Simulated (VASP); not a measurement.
VASP runs on Pd2SrAs2 (space group I4/mmm) share one base input (LDA (Ceperley-Alder, Perdew-Zunger), plane waves, VASP's LDA PAW potentials (set 64)) and change the settings named in each case.

### INCAR
```
SYSTEM  =  Sr(AsPd)2
PREC  =  Accurate; ENCUT  =  300; LREAL  =  .FALSE.
LASPH  =  .TRUE.
EDIFF  =  1E-6; NELM  =  100; ALGO  =  Normal
LMAXMIX  =  4
ISMEAR  =  -1; SIGMA  =  0.05
ISIF  =  2
LWAVE  =  .FALSE.; LCHARG  =  .FALSE.
```

File KPOINTS:
```
Automatic mesh
0
Gamma
7 7 7
0 0 0
```

File POSCAR:
```
Sr(AsPd)2
5.109710
 -0.4266187318   0.4266187318   1.0000000000
  0.4266187318  -0.4266187318   1.0000000000
  0.4266187318   0.4266187318  -1.0000000000
Sr As Pd
1 2 2
Cart
  0.0000000000   0.0000000000   0.0000000000
 -0.0000000000   0.0000000000   1.2475800000
  0.0000000000  -0.0000000000   0.7524200000
 -0.0000000000   0.4266187318   0.5000000000
  0.4266187318   0.0000000000   0.5000000000
```

POTCAR, in this order: Sr_sv As Pd (LDA.64 set). Program: vasp_std.

```
change                                                                                                                                                  E(σ→0) (eV/atom)  pressure (GPa)  −TS (eV)
------------------------------------------------------------------------------------------------------------------------------------------------------  ----------------  --------------  --------
base run                                                                                                                                                         -5.9565           -3.07   -0.0122
GGA = PS, POTCAR Sr_sv As Pd (PBE.64 set)                                                                                                                        -5.5981           -0.22   -0.0120
GGA_COMPAT = .FALSE., LNONCOLLINEAR = .TRUE., LSORBIT = .TRUE., MAGMOM = 0.0 0.0 0.0 0.0 0.0 0.0 0.0 0.0 0.0 0.0 0.0 0.0 0.0 0.0 0.0, program vasp_ncl           -5.9940      (withheld)   -0.0122
KPOINTS 1×1×1 Γ-centred mesh                                                                                                                                     -4.8561            3.23   -0.1844
```

What belongs in the gaps?

- GGA_COMPAT = .FALSE., LNONCOLLINEAR = .TRUE., LSORBIT = .TRUE., MAGMOM = 0.0 0.0 0.0 0.0 0.0 0.0 0.0 0.0 0.0 0.0 0.0 0.0 0.0 0.0 0.0, program vasp_ncl, pressure (GPa): -3.05

Energies of different potentials or functionals have different zeros.  At 300 eV the pressure can carry a Pulay error.

Left out are runs that ran out of time, are held back, or changed the cell or the kind of run, fixed moments of cells without a moment, rows past the twelfth, gaps on odd meshes, pressures of charged cells and columns that move by less than the noise.

The structure comes from a computed database's Pd2SrAs2 entry; how it stands against other phases isn't given here. The cell was not relaxed at this level, its lattice was scaled by up to 2.5 %.
